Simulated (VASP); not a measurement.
All values below come from PBE GGA, VASP's PBE PAW potentials (set 64) (plane waves; VASP).

Input for VASP

File POSCAR:
```
MgO
1
    0.0000000000     2.1650930070     2.1650930070
    2.1650930070     0.0000000000     2.1650930070
    2.1650930070     2.1650930070     0.0000000000
Mg O
1 1
Direct
  0.0000000000   0.0000000000   0.0000000000
  0.5000000000   0.5000000000   0.5000000000
```

File KPOINTS:
```
Automatic mesh
0
Gamma
 9 9 9
```

### INCAR
```
# general
SYSTEM = MgO
PREC   = Accurate
ENCUT  = 520   # plane-wave cut-off (eV)
LREAL  = F   # projection in real space or not
LASPH  = T   # aspherical one-centre terms

# electronic loop
EDIFF  = 1E-8
NELM   = 100   # most electronic steps
ALGO   = Normal   # blocked Davidson

# smearing
ISMEAR = 0
SIGMA  = 0.05   # width (eV)

# functional
GGA    = PE   # PBE

# ions
IBRION = 1   # quasi-Newton
NSW    = 30   # most ionic steps
ISIF   = 2
EDIFFG = -0.001   # ionic stop

# output
LWAVE  = F
LCHARG = F
```

POTCAR, in this order: Mg O (PBE.64 set). Program: vasp_std.

Output of the run:

OUTCAR:
```
 ion  position               nearest neighbor table
   1  0.000  0.000  0.000-   2 2.17   2 2.17   2 2.17   2 2.17   2 2.17   2 2.17
   2  0.500  0.500  0.500-   1 2.17   1 2.17   1 2.17   1 2.17   1 2.17   1 2.17
  LATTYP: Found a face centered cubic cell.
 ALAT       =     4.3301860140
 Subroutine PRICEL returns:
 Original cell was already a primitive cell.
 Subroutine GETGRP returns: Found 48 space group operations
The static configuration has the point symmetry O_h .
The dynamic configuration has the point symmetry O_h .
 Subroutine INISYM returns: Found 48 space group operations
 Subroutine IBZKPT returns following result:
 Found     35 irreducible k-points:

 Following reciprocal coordinates:
            Coordinates               Weight
  0.000000  0.000000  0.000000      1.000000
  0.111111  0.000000  0.000000      8.000000
  0.222222  0.000000  0.000000      8.000000
  0.333333  0.000000  0.000000      8.000000
  0.444444  0.000000  0.000000      8.000000
  0.111111  0.111111  0.000000      6.000000
  0.222222  0.111111  0.000000     24.000000
  0.333333  0.111111  0.000000     24.000000
  0.444444  0.111111  0.000000     24.000000
 -0.444444  0.111111  0.000000     24.000000
 -0.333333  0.111111  0.000000     24.000000
 -0.222222  0.111111  0.000000     24.000000
 -0.111111  0.111111  0.000000     12.000000
  0.222222  0.222222  0.000000      6.000000
  0.333333  0.222222  0.000000     24.000000
  0.444444  0.222222  0.000000     24.000000
 -0.444444  0.222222  0.000000     24.000000
 -0.333333  0.222222  0.000000     24.000000
 -0.222222  0.222222  0.000000     12.000000
  0.333333  0.333333  0.000000      6.000000
  0.444444  0.333333  0.000000     24.000000
 -0.444444  0.333333  0.000000     24.000000
 -0.333333  0.333333  0.000000     12.000000
  0.444444  0.444444  0.000000      6.000000
...
```

### OSZICAR
```
       N       E                     dE             d eps       ncg     rms          rms(c)
DAV:   1     0.124469787430E+02    0.12447E+02   -0.45603E+03   664   0.865E+02
DAV:   2    -0.130154517949E+02   -0.25462E+02   -0.23862E+02   640   0.132E+02
DAV:   3    -0.134409118018E+02   -0.42546E+00   -0.42546E+00   688   0.198E+01
DAV:   4    -0.134417472005E+02   -0.83540E-03   -0.83540E-03   752   0.835E-01
DAV:   5    -0.134417481106E+02   -0.91010E-06   -0.91010E-06   760   0.181E-02    0.717E+00
DAV:   6    -0.119109873596E+02    0.15308E+01   -0.10822E+01   560   0.225E+01    0.243E+00
DAV:   7    -0.118903762257E+02    0.20611E-01   -0.81896E-02   576   0.306E+00    0.133E+00
DAV:   8    -0.118835623729E+02    0.68139E-02   -0.30103E-02   576   0.257E+00    0.180E-01
DAV:   9    -0.118834001775E+02    0.16220E-03   -0.49896E-04   768   0.207E-01    0.809E-02
DAV:  10    -0.118835182432E+02   -0.11807E-03   -0.15521E-04   576   0.131E-01    0.555E-03
DAV:  11    -0.118835183777E+02   -0.13445E-06   -0.21496E-06   824   0.115E-02    0.356E-03
DAV:  12    -0.118835183225E+02    0.55229E-07   -0.59395E-07   576   0.695E-03    0.400E-04
DAV:  13    -0.118835182942E+02    0.28259E-07   -0.68411E-09   528   0.102E-03    0.103E-04
DAV:  14    -0.118835182872E+02    0.70029E-08   -0.32209E-10   320   0.244E-04
   1 F= -.11883518E+02 E0= -.11883518E+02  d E =-.118835E+02
```

File OUTCAR:
```
------------------------ aborting loop because EDIFF is reached ----------------------------------------
  FORCE on cell =-STRESS in cart. coord.  units (eV):
  Direction    XX          YY          ZZ          XY          YZ          ZX
  --------------------------------------------------------------------------------------
  Total       -0.9962481     -0.9962481     -0.9962481     -0.0000000      0.0000000     -0.0000000
  in kB      -78.6354562    -78.6354562    -78.6354562     -0.0000000      0.0000000     -0.0000000
  external PRESSURE =     -78.6354562 kB  Pullay stress =       0.0000000 kB
  volume of cell :       20.30
      direct lattice vectors                 reciprocal lattice vectors
     0.000000000  2.165093007  2.165093007    -0.230936961  0.230936961  0.230936961
     2.165093007  0.000000000  2.165093007     0.230936961 -0.230936961  0.230936961
     2.165093007  2.165093007  0.000000000     0.230936961  0.230936961 -0.230936961
  FREE ENERGIE OF THE ION-ELECTRON SYSTEM (eV)
  ---------------------------------------------------
  free  energy   TOTEN  =       -11.8835182872 eV

  energy  without entropy=      -11.8835182872  energy(sigma->0) =      -11.88351829

 reached required accuracy - stopping structural energy minimisation
```
(Selected blocks of OUTCAR.)

The compound is MgO in the rock salt structure. This cell is one point of a volume scan, at 1.06 of the reference volume. The start is the result of an earlier pass.
